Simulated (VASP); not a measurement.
```
CELL_PARAMETERS angstrom
      4.15980     0.00000     0.00000
      0.00000     4.15980     0.00000
      0.00000     0.00000     4.15980
ATOMIC_POSITIONS crystal
  Ba 0.00000 0.00000 0.00000
  Zr 0.50000 0.50000 0.50000
  O  0.50000 0.00000 0.50000
  O  0.00000 0.50000 0.50000
  O  0.50000 0.50000 0.00000
```

The numbers are results of LDA (Ceperley-Alder, Perdew-Zunger), VASP's LDA PAW potentials (set 64) (plane waves; VASP), not measurements. Settings: 520 eV cut-off, 7×7×7 Γ-centred mesh, Gaussian smearing of 0.010 eV, potentials Ba_sv Zr_sv O.

Give the direction-averaged independent-particle dielectric function (no local fields, no excitons; a broadening of 0.1 eV leaves a tail below the gap, and fine structure carries the noise of the k-mesh).

```csv
ħω (eV),ε₁,ε₂
0.00,5.10,0.00
0.40,5.12,0.00
0.80,5.15,0.00
1.20,5.22,0.00
1.60,5.32,0.00
2.00,5.46,0.00
2.40,5.65,0.00
2.80,5.94,0.00
3.20,6.39,0.09
3.60,6.77,0.09
4.00,7.42,1.32
4.40,8.19,2.25
4.80,8.41,5.70
5.20,6.46,1.83
5.60,8.10,5.66
6.00,6.99,6.47
6.40,3.14,8.95
6.80,1.42,2.93
7.20,3.47,4.28
7.60,4.38,4.00
8.00,3.85,7.23
8.40,2.03,5.45
8.80,1.60,3.47
9.30,2.76,6.76
```
ε₂ peaks at 4.9 eV (height 7.4), 6.1 eV (height 10.2), 7.3 eV (height 4.3), 8.1 eV (height 9.6), 8.7 eV (height 6.0); ε₁(0) averages 5.10, so the electronic refractive index below the gap tends to √5.10 = 2.26.

The compound is BaZrO3 in the cubic perovskite structure. It was relaxed first.
